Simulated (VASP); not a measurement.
Method: PBEsol GGA, VASP's PBE PAW potentials (set 64) (plane waves; VASP).

A VASP calculation is set up with these files.

**POSCAR**
```
YN
1
    0.0000000000     2.4277562655     2.4277562655
    2.4277562655     0.0000000000     2.4277562655
    2.4277562655     2.4277562655    -0.0000000000
Y N
1 1
Direct
  0.0000000000   0.0000000000   0.0000000000
  0.5000000000   0.5000000000   0.5000000000
```

KPOINTS:
```
k-points along high-symmetry lines
15
Line-mode
Reciprocal
  0.000000   0.000000   0.000000 ! GAMMA
  0.500000   0.000000   0.500000 ! X

  0.500000   0.000000   0.500000 ! X
  0.625000   0.250000   0.625000 ! U

  0.375000   0.375000   0.750000 ! K
  0.000000   0.000000   0.000000 ! GAMMA

  0.000000   0.000000   0.000000 ! GAMMA
  0.500000   0.500000   0.500000 ! L

  0.500000   0.500000   0.500000 ! L
  0.500000   0.250000   0.750000 ! W

  0.500000   0.250000   0.750000 ! W
  0.500000   0.000000   0.500000 ! X
```

### INCAR
```
! general
SYSTEM  = YN
PREC    = Accurate
ENCUT   = 520
LREAL   = .False.   ! projection in real space or not
LASPH   = .True.   ! aspherical one-centre terms
ICHARG  = 11

! electronic loop
EDIFF   = 1E-7   ! SCF stop (eV)
NELM    = 100
ALGO    = Normal   ! blocked Davidson
LMAXMIX = 4   ! l cut-off of mixed one-centre charges

! smearing
ISMEAR  = 0
SIGMA   = 0.05   ! width (eV)

! functional
GGA     = PS

! output
LWAVE   = .False.
LCHARG  = .False.
LORBIT  = 11
```

POTCAR, in this order: Y_sv N (PBE.64 set). Program: vasp_std. Read from the step before: CHGCAR.

Output of the run:

File OSZICAR:
```
       N       E                     dE             d eps       ncg     rms          rms(c)
DAV:   1     0.523289150818E+02    0.52329E+02   -0.88597E+03  2160   0.134E+03
DAV:   2    -0.132358433816E+02   -0.65565E+02   -0.60404E+02  2684   0.249E+02
DAV:   3    -0.166025959467E+02   -0.33668E+01   -0.32376E+01  3020   0.458E+01
DAV:   4    -0.167181509872E+02   -0.11556E+00   -0.11427E+00  2848   0.789E+00
DAV:   5    -0.167206723947E+02   -0.25214E-02   -0.25198E-02  2932   0.910E-01
DAV:   6    -0.167207019137E+02   -0.29519E-04   -0.29518E-04  2912   0.894E-02
DAV:   7    -0.167207024665E+02   -0.55284E-06   -0.55309E-06  2812   0.913E-03
DAV:   8    -0.167207024872E+02   -0.20656E-07   -0.20621E-07  1888   0.117E-03
   1 F= -.16720702E+02 E0= -.16719608E+02  d E =-.218988E-02
```

File OUTCAR:
```
 val. band max:        4.1304851213   @ k =   0.0000   0.0000   0.0000

 cond. band min:       4.2006698417   @ k =   0.5000   0.0000   0.5000



 k-point     1 :       0.0000    0.0000    0.0000
  band No.  band energies     occupation
      1     -36.4742      2.00000
      2     -16.1240      2.00000
      3     -16.1240      2.00000
      4     -16.1240      2.00000
      5      -8.7884      2.00000
      6       4.1305      1.81467
      7       4.1305      1.81467
      8       4.1305      1.81466
      9       7.2543      0.00000
     10       7.2543      0.00000
     11       7.2543      0.00000
     12       8.3928      0.00000

 k-point     2 :       0.0357    0.0000    0.0357
  band No.  band energies     occupation
      1     -36.4720      2.00000
      2     -16.1426      2.00000
      3     -16.1286      2.00000
      4     -16.1286      2.00000
      5      -8.7551      2.00000
      6       3.9412      2.00000
      7       4.0988      1.97362
      8       4.0988      1.97362
      9       7.1882      0.00000
     10       7.3423      0.00000
     11       7.3423      0.00000
     12       8.4860      0.00000

 k-point     3 :       0.0714    0.0000    0.0714
  band No.  band energies     occupation
      1     -36.4655      2.00000
      2     -16.1959      2.00000
      3     -16.1420      2.00000
      4     -16.1420      2.00000
      5      -8.6607      2.00000
      6       3.4769      2.00000
      7       4.0162      1.99999
      8       4.0162      1.99999
      9       7.0030      0.00000
     10       7.5920      0.00000
     11       7.5920      0.00000
     12       8.6565      0.00000

 k-point     4 :       0.1071    0.0000    0.1071
  band No.  band energies     occupation
      1     -36.4550      2.00000
      2     -16.2774      2.00000
      3     -16.1636      2.00000
      4     -16.1636      2.00000
      5      -8.5203      2.00000
      6       2.9122      2.00000
      7       3.9099      2.00000
...
```

The density is held fixed in this step, so its total energy and stress have no physical meaning.

The compound is YN in the rock salt structure. It was relaxed first.
